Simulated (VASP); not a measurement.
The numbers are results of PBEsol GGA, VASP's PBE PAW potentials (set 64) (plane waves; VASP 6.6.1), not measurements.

VASP input:

KPOINTS:
```
k-points along high-symmetry lines
12
Line-mode
Reciprocal
  0.000000   0.000000   0.000000 ! GAMMA
  0.000000   0.000000  -0.500000 ! T

  0.000000   0.000000  -0.500000 ! T
 -0.328125   0.328125  -0.500000 ! H_2

 -0.343750   0.328125  -0.187500 ! H_0
  0.000000   0.500000   0.500000 ! L

  0.000000   0.500000   0.500000 ! L
  0.000000   0.000000   0.000000 ! GAMMA

  0.000000   0.000000   0.000000 ! GAMMA
 -0.335937   0.335937   0.000000 ! S_0

 -0.335938   0.328125  -0.343750 ! S_2
 -0.500000   0.000000  -1.000000 ! F

 -0.500000   0.000000  -1.000000 ! F
  0.000000   0.000000   0.000000 ! GAMMA
```

POSCAR:
```
Ga4PSb3
1
    0.0000000000     2.9746008136     2.9746008136
    2.9746008136     0.0000000000     2.9746008136
   11.9000409413    11.9000409413    -0.0016376867
Ga Sb P
4 3 1
Direct
  0.0211884195   0.0211884195   0.9841086853
  0.0074052291   0.0074052291   0.2444460782
  0.9938531494   0.9938531494   0.5046101381
  0.9792254741   0.9792254741   0.7655808945
  0.2627543464   0.2627543464   0.0529342402
  0.2495668538   0.2495668538   0.3128248596
  0.2363760211   0.2363760211   0.5727179842
  0.2496305066   0.2496305066   0.8127771200
```

**INCAR**
```
ICHARG=11
SYSTEM=Ga4PSb3
LASPH=.TRUE.
LWAVE=.FALSE.
EDIFF=1E-7
NELM=100   # most electronic steps
LCHARG=.FALSE.
ALGO=Normal   # blocked Davidson
GGA=PS   # PBEsol
ENCUT=400   # plane-wave cut-off (eV)
PREC=Accurate
LREAL=.FALSE.   # projection in real space or not
LMAXMIX=4   # l cut-off of mixed one-centre charges
SIGMA=0.05   # width (eV)
ISMEAR=0
LORBIT=11
```

POTCAR, in this order: Ga_d Sb P (PBE.64 set). Program: vasp_std. Read from the step before: CHGCAR.

The resulting files:

File OSZICAR:
```
       N       E                     dE             d eps       ncg     rms          rms(c)
DAV:   1     0.536062449406E+03    0.53606E+03   -0.28004E+04  7371   0.192E+03
DAV:   2     0.518532296535E+02   -0.48421E+03   -0.47361E+03  7889   0.483E+02
DAV:   3    -0.230390745777E+02   -0.74892E+02   -0.72379E+02  8408   0.149E+02
DAV:   4    -0.275872188229E+02   -0.45481E+01   -0.44750E+01  8825   0.367E+01
DAV:   5    -0.277277185265E+02   -0.14050E+00   -0.14008E+00 10042   0.629E+00
DAV:   6    -0.277330451219E+02   -0.53266E-02   -0.53232E-02 10432   0.108E+00
DAV:   7    -0.277331181412E+02   -0.73019E-04   -0.72994E-04 10088   0.140E-01
DAV:   8    -0.277331198194E+02   -0.16783E-05   -0.16784E-05 10318   0.203E-02
DAV:   9    -0.277331198473E+02   -0.27818E-07   -0.27818E-07  6483   0.256E-03
   1 F= -.27733120E+02 E0= -.27730593E+02  d E =-.505439E-02
```

OUTCAR:
```
 val. band max:        4.9436337352   @ k =  -0.0455   0.0000  -0.0909

 cond. band min:       4.9577128739   @ k =   0.0000   0.0455   0.0455



 k-point     1 :       0.0000    0.0000    0.0000
  band No.  band energies     occupation
      1     -10.4255      2.00000
      2     -10.3819      2.00000
      3     -10.3819      2.00000
      4     -10.3424      2.00000
      5     -10.3424      2.00000
      6     -10.1268      2.00000
      7     -10.1123      2.00000
      8     -10.1022      2.00000
      9     -10.1022      2.00000
     10     -10.0947      2.00000
     11     -10.0947      2.00000
     12     -10.0791      2.00000
     13     -10.0510      2.00000
     14     -10.0510      2.00000
     15     -10.0474      2.00000
     16     -10.0474      2.00000
     17     -10.0350      2.00000
     18     -10.0350      2.00000
     19      -9.9788      2.00000
     20      -9.9788      2.00000
     21      -7.1312      2.00000
     22      -6.4309      2.00000
     23      -6.1921      2.00000
     24      -5.2360      2.00000
     25      -1.7394      2.00000
     26       0.6322      2.00000
     27       0.7599      2.00000
     28       2.9908      2.00000
     29       2.9909      2.00000
     30       4.1532      2.00000
     31       4.1533      2.00000
     32       4.2275      2.00000
     33       4.4257      2.00000
     34       4.4257      2.00000
     35       4.6716      2.00000
     36       5.0107      0.05958
     37       5.0108      0.05945
     38       5.6873      0.00000
     39       6.0042      0.00000
     40       6.2791      0.00000
     41       7.7105      0.00000
     42       7.7148      0.00000
     43       7.8314      0.00000

 k-point     2 :       0.0000    0.0000   -0.0455
  band No.  band energies     occupation
      1     -10.4255      2.00000
      2     -10.3819      2.00000
      3     -10.3819      2.00000
      4     -10.3424      2.00000
      5     -10.3424      2.00000
      6     -10.1268      2.00000
...
```

The two band edges at the top of the OUTCAR don't bound a gap: bands 36 and 37 are partly filled at Γ, and PBEsol makes this cell a metal. The density is held fixed in this step, so its total energy and stress have no physical meaning. Unless said otherwise, spin-orbit coupling is left out, though it shifts the bands of the heavy elements here.

The structure was generated: Ga4PSb3 was put into an ordered model structure (R3m), which need not be its known phase. It was relaxed first.
